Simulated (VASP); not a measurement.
Computed with exact exchange on PBE orbitals, VASP's PBE PAW potentials (set 64) (plane waves; VASP).

VASP ran on this input.

**POSCAR**
```
Ge
1
    0.0000000000     2.7514540000     2.7514540000
    2.7514540000     0.0000000000     2.7514540000
    2.7514540000     2.7514540000     0.0000000000
Ge
2
Direct
  0.0000000000   0.0000000000   0.0000000000
  0.2500000000   0.2500000000   0.2500000000
```

**KPOINTS**
```
Automatic mesh
0
Gamma
4 4 4
0 0 0
```

**INCAR**
```
# general
SYSTEM  =Ge
PREC    =Normal
ENCUT   =500   # plane-wave cut-off (eV)
LREAL   =.FALSE.   # projection in real space or not
LASPH   =.TRUE.   # aspherical one-centre terms
ISYM    =3

# electronic loop
EDIFF   =1E-8   # SCF stop (eV)
NELM    =1
ALGO    =Eigenval

# smearing
ISMEAR  =0   # Gaussian
SIGMA   =0.01   # width (eV)

# functional
GGA     =PE
AGGAC   =0.0
ALDAC   =0.0
LHFCALC =.TRUE.
AEXX    =1.0
PRECFOCK=Normal

# output
LWAVE   =.FALSE.
LCHARG  =.FALSE.
```

POTCAR, in this order: Ge_d_GW (PBE.64 set). Program: vasp_std. Read from the step before: WAVECAR.

The resulting files:

**OSZICAR**
```
       N       E                     dE             d eps       ncg     rms          rms(c)
EIG:   1    -0.161617168090E+02   -0.16162E+02    0.00000E+00     0   0.000E+00
   1 F= -.16161717E+02 E0= -.16161717E+02  d E =-.723232E-52
```

OUTCAR:
```
------------------------ aborting loop because EDIFF is reached ----------------------------------------
  volume of cell :       41.66
      direct lattice vectors                 reciprocal lattice vectors
     0.000000000  2.751454000  2.751454000    -0.181722100  0.181722100  0.181722100
     2.751454000  0.000000000  2.751454000     0.181722100 -0.181722100  0.181722100
     2.751454000  2.751454000  0.000000000     0.181722100  0.181722100 -0.181722100
 POSITION                                       TOTAL-FORCE (eV/Angst)
 -----------------------------------------------------------------------------------
      0.00000      0.00000      0.00000         0.000000      0.000000      0.000000
      1.37573      1.37573      1.37573        -0.000000     -0.000000      0.000000
 -----------------------------------------------------------------------------------
    total drift:                               -0.000000     -0.000001      0.000000
  FREE ENERGIE OF THE ION-ELECTRON SYSTEM (eV)
  ---------------------------------------------------
  free  energy   TOTEN  =       -16.1617168090 eV

  energy  without entropy=      -16.1617168090  energy(sigma->0) =      -16.16171681

  exchange ACFDT corr.  =         0.00000000  see jH, gK, PRB 81, 115126
```
(Selected blocks of OUTCAR.)

The energy is the exact-exchange total energy on fixed PBE orbitals, with no correlation energy in it.

The compound is Ge in the diamond structure. This cell is one point of a volume scan, at 0.92 of the reference volume. The k-mesh is coarse (spacing up to 0.49 per Å, 2π included), so the numbers may not be converged in it.
